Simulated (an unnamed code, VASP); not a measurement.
# HfS2: VASP beside the unnamed code, part 2 of 2

One calculation is typed for both programs; each brings its own data sets. How far apart do they land? Of the first pair: The structure shown is the start of the unnamed-code relaxation below; VASP solves that cell, so the two are compared at the walk's first step.

VASP 6.6.1 and the unnamed code.

So far: Starting point; the unnamed code: relaxation, PBE with D3(BJ); VASP: single point, PBE with D3(BJ), start cell, pair 1.

**3. VASP: single point, PBE with D3(BJ), start cell, pair 1 (continued)**

Level of this step: PBE with D3(BJ); plane waves and PAW (S, Hf_pv) (VASP).

Numbers of over 12 decimals in the logs are rounded to 6 here.

From OUTCAR (step 3):

```text
ion  position               nearest neighbor table
   1  0.333  0.667  0.000-   3 2.53   3 2.53   3 2.53
   2  0.667  0.333  0.496-   3 2.53   3 2.53   3 2.53
   3  0.000  0.000  0.248-   1 2.53   2 2.53   1 2.53   1 2.53   2 2.53   2 2.53

  LATTYP: Found a hexagonal cell.
 ALAT       =     3.5950000000
 C/A-ratio  =     1.6272600834

 Subroutine GETGRP returns: Found 12 space group operations
 (whereof  6 operations were pure point group operations)

The static configuration has the point symmetry C_3v.
 The point group associated with its full space group is D_3d.

 Found     35 irreducible k-points:

   k-points           NKPTS =     35   k-points in BZ     NKDIM =     35   number of bands    NBANDS=     17

   dimension x,y,z NGX =    24 NGY =   24 NGZ =   40
   dimension x,y,z NGXF=    48 NGYF=   48 NGZF=   80

   ENCUT  =  400.0 eV  29.40 Ry    5.42 a.u.   5.86  5.86  9.54*2*pi/ulx,y,z

   NELECT =      22.0000    total number of electrons

 k-points in reciprocal lattice and weights: Automatic mesh
   0.00000000  0.00000000  0.00000000       0.004
   0.12500000  0.00000000  0.00000000       0.023
   0.25000000  0.00000000  0.00000000       0.023
   0.37500000  0.00000000  0.00000000       0.023
   0.50000000  0.00000000  0.00000000       0.012
   0.12500000  0.12500000  0.00000000       0.023
   0.25000000  0.12500000  0.00000000       0.047
   0.37500000  0.12500000  0.00000000       0.047
   0.25000000  0.25000000  0.00000000       0.023
[...]
0.25000000  0.25000000  0.50000000       0.023
   0.37500000  0.25000000  0.50000000       0.023

 average (electrostatic) potential at core
       1 -87.0187       2 -87.0187       3 -38.9611

 E-fermi :   4.0024

 k-point     1 :       0.0000    0.0000    0.0000
  band No.  band energies     occupation
    ...
      7       0.7262      2.00000
      8       0.7262      2.00000
      9       3.4485      2.00000
     10       3.4485      2.00000
     11       3.5140      2.00000
     12       5.4972      0.00000
     13       5.4972      0.00000
     14       6.0537      0.00000
     15       8.9112      0.00000
     16       8.9112      0.00000
    ...

 k-point     2 :       0.1250    0.0000    0.0000
  band No.  band energies     occupation
    ...
      7       0.5136      2.00000
      8       0.8198      2.00000
      9       2.3863      2.00000
     10       3.0316      2.00000
     11       3.5017      2.00000
     12       5.4601      0.00000
     13       5.9969      0.00000
     14       6.3392      0.00000
     15       8.5383      0.00000
     16       8.9094      0.00000
    ...

 k-point     3 :       0.2500    0.0000    0.0000
  band No.  band energies     occupation
    ...
      7       0.2279      2.00000
      8       0.7720      2.00000
      9       0.9961      2.00000
     10       2.4610      2.00000
     11       2.9884      2.00000
     12       5.0834      0.00000
     13       6.7500      0.00000
     14       6.9582      0.00000
     15       9.0815      0.00000
     16       9.2001      0.00000
    ...

 Edisp (eV)   -1.01213

  Total       0.21304     0.21304     0.03264     0.00000     0.00000     0.00000
  in kB       5.21290     5.21290     0.79857     0.00000     0.00000     0.00000
  external pressure =        3.74 kB  Pullay stress =        0.00 kB

  energy-cutoff  :      400.00
  volume of cell :       65.48
      direct lattice vectors                 reciprocal lattice vectors
     3.595000000  0.000000000  0.000000000     0.278164117  0.160598145  0.000000000
    -1.797500000  3.113361000  0.000000000     0.000000000  0.321196289  0.000000000
     0.000000000  0.000000000  5.850000000     0.000000000  0.000000000  0.170940171

 POSITION                                       TOTAL-FORCE (eV/Angst)
 -----------------------------------------------------------------------------------
     -0.00000      2.07557      0.00000         0.000000     -0.000000     -0.110634
      1.79750      1.03779      2.90000        -0.000000      0.000000      0.110634
      0.00000      0.00000      1.45000        -0.000000     -0.000000     -0.000000
 -----------------------------------------------------------------------------------
    total drift:                               -0.000000      0.000000     -0.000024

  FREE ENERGIE OF THE ION-ELECTRON SYSTEM (eV)
  ---------------------------------------------------
  free  energy   TOTEN  =       -23.8817575039 eV

  energy  without entropy=      -23.8817575039  energy(sigma->0) =      -23.88175750

 total charge
# of ion       s       p       d       tot
------------------------------------------
    1        1.343   2.434   0.000   3.777
    2        1.343   2.434   0.000   3.777
    3        0.314   6.541   1.462   8.317
--------------------------------------------------
tot          3.000  11.408   1.462  15.870

[... 3 further parts left out ...]
```

Harder data sets than Hf_pv exist (the GW ones), and pressures, volumes and forces can shift noticeably with them.

**4. Side by side**

Known differences besides the potentials themselves: fixed occupations in the unnamed code, narrow Gaussian smearing in VASP; the data sets hold 38 valence electrons in the unnamed code (on its default PAW (the set named soft_2) files) and 22 in VASP; the cutoff is 420 eV in the unnamed code and 400 eV in VASP. Total energies have different zeros and are not compared.

Forces (eV/Å; atoms numbered as in POSCAR):

```tsv
atom	unnamed code x, y, z	VASP x, y, z
S1	0.000, 0.000, -0.175	0.000, 0.000, -0.111
S2	0.000, 0.000, 0.175	0.000, 0.000, 0.111
Hf3	0.000, 0.000, 0.000	0.000, 0.000, 0.000
```

The forces differ by 30 meV/Å r.m.s., which is 57.8 % of the r.m.s. force of 0.052 eV/Å (both taken over all components).

**5. The unnamed code: relaxation, PBE with D3(BJ)**

This run makes the geometry at which the two programs are then compared. The cell compared in this pair holds 64.63 Å³, against 65.48 Å³ for the pair before.

The structure compared here is the end of the unnamed-code relaxation.

This is the run of step 2 again, met here at its other cell.

**6. VASP: single point, PBE with D3(BJ), cell relaxed in part, pair 2**

The same cell, functional and mesh now go to VASP, with its own data sets.

File INCAR:

```
SYSTEM = HfS2
PREC = Accurate
ENCUT = 500
EDIFF = 1E-06
NELM = 120
ISMEAR = 0
SIGMA = 0.01
LREAL = .FALSE.
ALGO = Normal
GGA = PE
IVDW = 12
NBANDS = 17
LASPH = .TRUE.
LORBIT = 11
LWAVE = .FALSE.
LCHARG = .FALSE.
ISIF = 2
GGA_COMPAT = .FALSE.
EFERMI = MIDGAP
```

File POSCAR:

```
HfS2
1.0
    3.5950000000      0.0000000000      0.0000000000
   -1.7975000000      3.1133613266      0.0000000000
    0.0000000000      0.0000000000      5.7740025582
S Hf
2 1
Direct
    0.3333333333      0.6666666667      0.9948093100
    0.6666666667      0.3333333333      0.5009171858
    0.0000000000      0.0000000000      0.2478632479
```

File KPOINTS:

```
Automatic mesh
0
Gamma
8 8 4
0 0 0
```

Potentials, in the order of the species: S and Hf_pv (PBE family, release 64).

Started as:

```
> mpirun -np 1 vasp_std
```

The program printed:

```text
[... set-up lines as in an earlier step ...]
 entering main loop
       N       E                     dE             d eps       ncg     rms          rms(c)
DAV:   1     0.878925728061E+02    0.87893E+02   -0.11148E+04  1190   0.113E+03
DAV:   2    -0.197261895497E+02   -0.10762E+03   -0.10498E+03  1516   0.236E+02
DAV:   3    -0.245523269821E+02   -0.48261E+01   -0.48132E+01  1633   0.444E+01
DAV:   4    -0.246081204693E+02   -0.55793E-01   -0.55762E-01  1666   0.545E+00
[...]
DAV:  12    -0.228572671967E+02    0.14386E-04   -0.53137E-05  1499   0.395E-02    0.330E-02
DAV:  13    -0.228572689235E+02   -0.17268E-05   -0.59740E-06  1531   0.145E-02    0.559E-03
DAV:  14    -0.228572691100E+02   -0.18653E-06   -0.41930E-07   973   0.393E-03
   1 F= -.23885111E+02 E0= -.23885111E+02  d E =0.000000E+00
```

From OUTCAR (step 6):

```text
 Edisp (eV)   -1.02784

  Total      -0.03166    -0.03166    -0.21493    -0.00000    -0.00000    -0.00000
  in kB      -0.78489    -0.78489    -5.32851    -0.00000    -0.00000    -0.00000
  external pressure =       -2.30 kB  Pullay stress =        0.00 kB

 POSITION                                       TOTAL-FORCE (eV/Angst)
 -----------------------------------------------------------------------------------
     -0.00000      2.07557      5.74403         0.000000      0.000000      0.067633
      1.79750      1.03779      2.89230        -0.000000      0.000000     -0.067633
      0.00000      0.00000      1.43116        -0.000000      0.000000     -0.000000
 -----------------------------------------------------------------------------------
    total drift:                                0.000000      0.000000     -0.000022

  FREE ENERGIE OF THE ION-ELECTRON SYSTEM (eV)
  ---------------------------------------------------
  free  energy   TOTEN  =       -23.8851108870 eV

  energy  without entropy=      -23.8851108870  energy(sigma->0) =      -23.88511089

[... 1 part as in an earlier step ...]

[... 2 further parts left out ...]
[key lines of the parts left out:]
E-fermi :   4.1762
```

The run ends at a pressure of -0.23 GPa, with forces up to 0.068 eV/Å.

**7. Comparison**

What differs besides the data sets and the points named for the pairs above, as far as they apply: the data sets hold 38 valence electrons in the unnamed code (on its default PAW (the set named soft_2) files) and 22 in VASP; the cutoff is 420 eV in the unnamed code and 500 eV in VASP; the unnamed code's pressure holds a Pulay correction, VASP's none. Total energies have different zeros and are not compared.

The two programs side by side:

```tsv
quantity	unnamed code	VASP	difference
pressure (GPa)	0.36	-0.23	+0.59
gap on the k mesh (eV)	0.831	0.857	-0.026
```

Forces (eV/Å; atoms numbered as in POSCAR):

```tsv
atom	unnamed code x, y, z	VASP x, y, z
S1	0.000, 0.000, 0.001	0.000, 0.000, 0.068
S2	0.000, 0.000, -0.001	0.000, 0.000, -0.068
Hf3	0.000, 0.000, 0.000	0.000, 0.000, 0.000
```

The forces differ by 31 meV/Å r.m.s., where the r.m.s. force is 0.001 eV/Å in the unnamed code and 0.032 eV/Å in VASP: the atoms lie near their places of rest in the unnamed code, so a percentage would say little (all taken over all components). A gap on the mesh is an upper bound, since the band edges may lie between its points; neither run holds spin-orbit coupling, which can move the band edges of a compound of Hf.

**8. Outcome**

```
r.m.s. force difference (single point, PBE with D3(BJ), start cell, pair 1)           : 30 meV/Å
r.m.s. force difference (single point, PBE with D3(BJ), cell relaxed in part, pair 2) : 31 meV/Å
difference in pressure (single point, PBE with D3(BJ), cell relaxed in part, pair 2)  : 0.59 GPa
```

**Reading.** The r.m.s. force difference is 31 meV/Å (single point, PBE with D3(BJ), cell relaxed in part, pair 2), beyond the 12 meV/Å picked in this series as the mark of a large difference. The data sets hold unlike numbers of valence electrons (38 in the unnamed code and 22 in VASP), so part of the differences may come from the potentials. What causes the difference of the single point, PBE with D3(BJ), start cell, pair 1 pair stays open here. What causes the difference of the single point, PBE with D3(BJ), cell relaxed in part, pair 2 pair stays open here. Such differences can come from data sets, numerical settings and the points named under the comparisons, not from the functional's error against experiment.

[Lines on the potential files, build, host, timing and source positions are cut from VASP's logs without a mark.]

[Logs are printed without paths, hosts, clocks, repeated set-up lines and the standing remarks that a program may print on its own settings, such as how far it seeks lower states.]

[Hosts, paths, dates, database ids (printed as entryN), source tags and the programs' standing remarks are cut or masked in the printed files.]

[VASP runs that did not converge can be left out without a line of their own.]
